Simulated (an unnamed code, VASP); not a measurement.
## InAsH2 (InAs wire along [110], 8 atoms a period, H-terminated) in two plane-wave programs

One calculation is typed for both programs; each brings its own data sets. How far apart do they land? Of the first pair: The structure shown is the start of the unnamed-code relaxation below; VASP solves that cell, so the two are compared at the walk's first step.

Calculated with the unnamed code; plane waves, with VASP 6.6.1 beside it; PBE.

### Step 1. The structure

The cell holds 16 atoms: 4 As, 8 H and 4 In. Cell: a = 16.460 Å, b = 14.084 Å, c = 4.377 Å, α = 90.0°, β = 90.0°, γ = 90.0°. Vacuum lies along a and b. The structure's axis is c.

### Step 2. The unnamed code: relaxation, PBE

The unnamed code runs on its default PAW (the set named soft_2) files.

The two programs are compared at the cell with which this relaxation starts, whose forces are those of its first step.

The input, input.yaml:

```yaml
crystal:
  lattice:
    - [16.46, 0.0, 0.0]
    - [0.0, 14.084, 0.0]
    - [0.0, 0.0, 4.3769909755]
  atoms:
    - { symbol: As, position: [0.363012362, 0.499990017, 0.0] }
    - { symbol: H, position: [0.394592953, 0.758571344, 0.0] }
    - { symbol: In, position: [0.457028158, 0.655378791, 0.0] }
    - { symbol: In, position: [0.457028158, 0.344601244, 0.0] }
    - { symbol: As, position: [0.739075546, 0.499990017, 0.0] }
    - { symbol: H, position: [0.79344328, 0.589848701, 0.0] }
    - { symbol: H, position: [0.79344328, 0.410131334, 0.0] }
    - { symbol: H, position: [0.206561361, 0.60318257, 0.5] }
    - { symbol: H, position: [0.206561361, 0.396797464, 0.5] }
    - { symbol: In, position: [0.268996566, 0.499990017, 0.5] }
    - { symbol: As, position: [0.551043954, 0.655378791, 0.5] }
    - { symbol: As, position: [0.551043954, 0.344601244, 0.5] }
    - { symbol: H, position: [0.605411689, 0.745237474, 0.5] }
    - { symbol: H, position: [0.605411689, 0.25474256, 0.5] }
    - { symbol: In, position: [0.64505975, 0.499990017, 0.5] }
    - { symbol: H, position: [0.394592953, 0.241408691, 0.0] }
kpoints:
  mp_grid: { grid: [1, 1, 19] }
scf:
  occupations: { method: fermi_dirac, width: 0.05 }
hamiltonian:
  xc: pbe
relax:
  cell: { fix: [a, b, alpha, beta, gamma] }
  max_steps: 45
  f_tol: 0.03
```

Command:

```console
dft run input.yaml --threads 4 --pin off --max-ram 16384MiB --backend cpu --events-out ev --progress --plain --runs-dir out
```

Numbers of over 12 decimals in the logs are rounded to 6 here.

The program printed:

```text
Engine: dft, aarch64-unknown-linux-gnu
Pseudopotentials: kind: paw
Pseudopotential: As, paw, valence charge 15, recommended cutoff 420 eV (normal), As.paw
Pseudopotential: H, paw, valence charge 1, recommended cutoff 420 eV (normal), H.paw
Pseudopotential: In, paw, valence charge 13, recommended cutoff 420 eV (normal), In.paw
Functional definition: PBE
  parameter kappa = 0.804
  parameter beta = 0.066725
  exchange = pbe_x(kappa = kappa, mu = beta*pi^2/3)
  correlation = pbe_c(beta = beta)
Crystal: 16 atoms, lattice volume = 1014.686 Å³
Basis set: ecut = 420 eV, 19899 PW (Γ), exchange–correlation on 240×192×60 points (8 copies of the dense FFT grid, shifted against one another)
Bands: 76, of which v1, the nominal top of the filled ones, is band 60 counted from 1 (59 counted from 0)
Symmetry: 4 space group operations
Space group: Pmm2 (ITA 25), of the structure as read, at distance tolerance 1.0e-4 Å
k-points: 10 of 19
Non-local potential: As, projectors of the file, l = 0: 2, l = 1: 2, l = 2: 3, l = 3: 1
Non-local potential: H, projectors of the file, l = 0: 2, l = 1: 1
Non-local potential: In, projectors of the file, l = 0: 2, l = 1: 2, l = 2: 2, l = 3: 2
PAW form: soft (Blöchl's): semilocal exchange-correlation on the pseudo side does not see the compensation charge
PAW one-centre angular grid: As, 590 points (default); XC on 64 Gauss nodes
PAW one-centre angular grid: H, 110 points (default); XC on 64 Gauss nodes
PAW one-centre angular grid: In, 590 points (default); XC on 64 Gauss nodes
Initial density: superposition of atomic densities (neutral atoms: chi_scale 0, normalization atom), corrected by the library's trained network
Initial wavefunctions: pseudopotential atomic-orbital guess
Functional: x = pbe(κ = 0.804, μ = 0.219515), c = pbe(β = 0.066725)
SCF iter   1: F=—  HF=-41940.856415 eV  |F-HF|=—  |Δ(HF+E_count)|=         —  Δρ=2.58e-3  dr2=5.94e-1  ethr=1.77e-3  ⟨swp⟩=7.4  Hψ=3444  notcnv=0  defer=16
preconditioner: auto → Resta (q_TF=auto, 1.911 Å⁻¹)  ε∞=1.6  [insulator: Δε(μ)=1.745 eV  Ē_g=13.196 eV  σ=0.050 eV  W_gap=1.00  n_scr=128 (ndim 8)  ℏωp=10.4 eV  f_vac=0.662  D(μ)=0.00/eV (n_scr^D=0)  ε∞_Penn≈1.6  vacuum switching on, ρ_ref=1.3e-2 e/Å³]
SCF iter   2: F=—  HF=-41940.701196 eV  |F-HF|=—  |Δ(HF+E_count)|=   1.55e-1  Δρ=1.83e-3  dr2=1.30e-1  ethr=4.95e-4  ⟨swp⟩=3.4  Hψ=1098  notcnv=0  defer=102
SCF iter   3: F=—  HF=-41940.678893 eV  |F-HF|=—  |Δ(HF+E_count)|=   2.23e-2  Δρ=6.63e-4  dr2=1.07e-2  ethr=1.09e-4  ⟨swp⟩=3.4  Hψ=1116  notcnv=0  defer=84
SCF iter   4: F=—  HF=-41940.679076 eV  |F-HF|=—  |Δ(HF+E_count)|=   1.83e-4  Δρ=2.97e-4  dr2=1.62e-3  ethr=8.92e-6  ⟨swp⟩=2.0  Hψ=869  notcnv=0  defer=84
SCF iter   5: F=—  HF=-41940.679520 eV  |F-HF|=—  |Δ(HF+E_count)|=   4.44e-4  Δρ=9.40e-5  dr2=1.92e-4  ethr=1.35e-6  ⟨swp⟩=2.0  Hψ=846  notcnv=0  defer=84
SCF iter   6: F=—  HF=-41940.679549 eV  |F-HF|=—  |Δ(HF+E_count)|=   2.88e-5  Δρ=3.56e-5  dr2=2.22e-5  ethr=1.60e-7  ⟨swp⟩=2.0  Hψ=866  notcnv=0  defer=84
SCF iter   7: F=—  HF=-41940.679608 eV  |F-HF|=—  |Δ(HF+E_count)|=   5.93e-5  Δρ=1.32e-5  dr2=1.69e-6  ethr=1.85e-8  ⟨swp⟩=2.0  Hψ=908  notcnv=0  defer=84
SCF iter   8: F=—  HF=-41940.679610 eV  |F-HF|=—  |Δ(HF+E_count)|=   2.08e-6  Δρ=4.09e-6  dr2=2.37e-7  ethr=1.40e-9  ⟨swp⟩=2.0  Hψ=1126  notcnv=0  defer=84
SCF iter   9: F=-41940.679610 eV  HF=-41940.679610 eV  |F-HF|=1.13e-8  |Δ(HF+E_count)|=   1.91e-7  Δρ=1.46e-6  dr2=5.39e-8  ethr=8.33e-11  ⟨swp⟩=4.7  Hψ=2556  notcnv=0
SCF 1 converged in 9 iterations: F = -41940.679610 eV  dr2 = 5.39e-8
  greatest PAW one-centre occupation: 0.999 electrons in one spin orbital (limit 2), on the As atom at site 4 (counted from 0), in its partial waves of l = 2
relax step   1: F+E_penalty+E_count = -41940.67961031 eV  Δ(F+E_penalty+E_count) = +0.000e0 eV  max|allowed force component| = 9.795e-1 eV/Å  Δτ_max = 0.0000 Å  P = -0.252 GPa  Ω = 1014.686 Å³  fix = [a, b, alpha, beta, gamma]  reactions: a -0.350, b -0.919 GPa  (9 SCF iters, dr2 threshold 1.00e-7 eV, accepted)
[...]
relax step   4: F+E_penalty+E_count = -41941.10659494 eV  Δ(F+E_penalty+E_count) = -8.855e-3 eV  max|allowed force component| = 9.142e-2 eV/Å  Δτ_max = 0.0614 Å  P = +0.029 GPa  Ω = 1039.384 Å³  energy of the carried Pulay correction = -3.266e-3 eV  fix = [a, b, alpha, beta, gamma]  reactions: a -0.008, b +0.049 GPa  (7 SCF iters, dr2 threshold 5.19e-7 eV, accepted)
[...]
relax step   5: F+E_penalty+E_count = -41941.10869933 eV  Δ(F+E_penalty+E_count) = -2.104e-3 eV  max|allowed force component| = 1.617e-2 eV/Å  Δτ_max = 0.0219 Å  P = +0.004 GPa  Ω = 1039.919 Å³  energy of the carried Pulay correction = -3.336e-3 eV  fix = [a, b, alpha, beta, gamma]  reactions: a -0.012, b +0.012 GPa  (6 SCF iters, dr2 threshold 5.22e-7 eV, accepted)
[...]
relax step   6: F+E_penalty+E_count = -41941.11263427 eV  Δ(F+E_penalty+E_count) = -3.935e-3 eV  max|allowed force component| = 1.615e-2 eV/Å  Δτ_max = 0.0000 Å  P = +0.007 GPa  Ω = 1039.919 Å³  fix = [a, b, alpha, beta, gamma]  reactions: a -0.011, b +0.012 GPa  stress off target by 1.95e-2 GPa on what of the cell is left free  SCF on the basis re-selected at this cell (its energy is not comparable with the rows above)  (7 SCF iters)
basis re-selected at this cell: Δ(F+E_penalty+E_count) = -3.935e-3 eV, ΔP = +0.002 GPa vs the last step (what re-selecting the basis moved, of the pressure what is left beyond the Pulay correction that the steps carried, after the strain that the cell walked since its last selection, with what the two solves' SCF thresholds leave and, on support functions, any second-order correction that the steps lacked; it is no m [...]
SCF converged after 7 iterations
Free energy (F): -41941.112634 eV
Harris-Foulkes:  -41941.112634 eV  (|F-HF|=6.19e-9)
Internal energy: -41941.112634 eV  (E = F + TS)
E sigma→0 (E₀):  -41941.112634 eV
Entropy (-TS):   -0.000001 eV (-0.000 meV/atom)
Fermi energy:    -1.581572 eV
--- Per-component energies (eV) ---
  E_band       = -2396.460820
  E_kinetic    = 1483.608700
  E_local      = -48527.474253  (includes V_loc(G=0)·N_el)
  E_nonlocal   = -1201.067467
  E_hartree    = 23470.911707
  E_xc         = -1242.962891
  E_vxc        = -797.541059  (∫ρ·V_xc dr)
  E_paw        = -23967.726972  (= ΣΔE_a)
  E_vpaw       = -295.801217  (= ΣTr[D̂ρ^β])
  E_aug_tail   = -0.008987  (compensation charges beyond the density's cutoff)
  E_ewald      = 8043.607528
  E_smearing   = -0.000001  (= −TS)
  E_closure    = -0.000000  (closes the sum)
  Σ components = -41941.112634   (vs F -41941.112634, Δ=0.00e0)
--- Forces (eV/Å), atoms counted from 1 ---
  atom   1  As    -0.00468590     0.00000000     0.00000000
  atom   2  H     -0.00018220    -0.00561418     0.00000000
  atom   3  In    -0.00172252     0.00558584     0.00000000
  atom   4  In    -0.00172252    -0.00558584     0.00000000
  atom   5  As    -0.01235335     0.00000000     0.00000000
  atom   6  H      0.00711875     0.00966499     0.00000000
  atom   7  H      0.00711875    -0.00966499     0.00000000
  atom   8  H     -0.00143179    -0.00044934     0.00000000
  atom   9  H     -0.00143179     0.00044934     0.00000000
  atom  10  In    -0.00508838     0.00000000     0.00000000
  atom  11  As     0.00705653     0.00703176     0.00000000
  atom  12  As     0.00705653    -0.00703176     0.00000000
  atom  13  H     -0.00784780    -0.00156053     0.00000000
  atom  14  H     -0.00784780     0.00156053     0.00000000
  atom  15  In     0.01614710     0.00000000     0.00000000
  atom  16  H     -0.00018220     0.00561418     0.00000000
  max |Σ_I F_I| component: 1.41e-6 eV/Å
--- Stress (GPa, compression-positive) ---
       -0.011273       0.000000       0.000000
        0.000000       0.011719       0.000000
        0.000000       0.000000       0.019495
  P = ⅓ Tr σ = 0.0066 GPa (0.066 kbar)
--- Relaxed structure (5 steps of the walk, 5 accepted, 1 SCFs on fresh bases) ---
  F+E_penalty+E_count = -41941.11263427 eV   max|allowed force component| = 1.615e-2 eV/Å   (the final SCF, on the basis selected at the relaxed cell)
  cell:  # Å, volume = 1039.9194 Å³
    - [16.46, 0.0, 0.0]
    - [0.0, 14.084, 0.0]
    - [0.0, 0.0, 4.485841]
  atoms:
    - { symbol: As, position: [0.363491, 0.5, 0.0] }
    - { symbol: H, position: [0.405331, 0.768419, 0.0] }
    - { symbol: In, position: [0.449338, 0.656235, 0.0] }
    - { symbol: In, position: [0.449338, 0.343765, 0.0] }
    - { symbol: As, position: [0.731016, 0.5, 0.0] }
    - { symbol: H, position: [0.792065, 0.580876, 0.0] }
    - { symbol: H, position: [0.792065, 0.419124, 0.0] }
    - { symbol: H, position: [0.220774, 0.610808, 0.5] }
    - { symbol: H, position: [0.220774, 0.389192, 0.5] }
    - { symbol: In, position: [0.267404, 0.5, 0.5] }
    - { symbol: As, position: [0.544347, 0.649308, 0.5] }
    - { symbol: As, position: [0.544347, 0.350692, 0.5] }
    - { symbol: H, position: [0.604375, 0.732008, 0.5] }
    - { symbol: H, position: [0.604375, 0.267992, 0.5] }
    - { symbol: In, position: [0.637934, 0.5, 0.5] }
    - { symbol: H, position: [0.405331, 0.231581, 0.0] }
```

The job ended after 2 min (4 threads of Arm Neoverse V1, shared host; peak memory 2.1 GiB).

(Continued in part 2 of 2.)

[Lines on the potential files, build, host, timing and source positions are cut from VASP's logs without a mark.]

[Logs are printed without paths, hosts, clocks, repeated set-up lines and the standing remarks that a program may print on its own settings, such as how far it seeks lower states.]

[Hosts, paths, dates, database ids (printed as entryN), source tags and the programs' standing remarks are cut or masked in the printed files.]

[VASP runs that did not converge can be left out without a line of their own.]
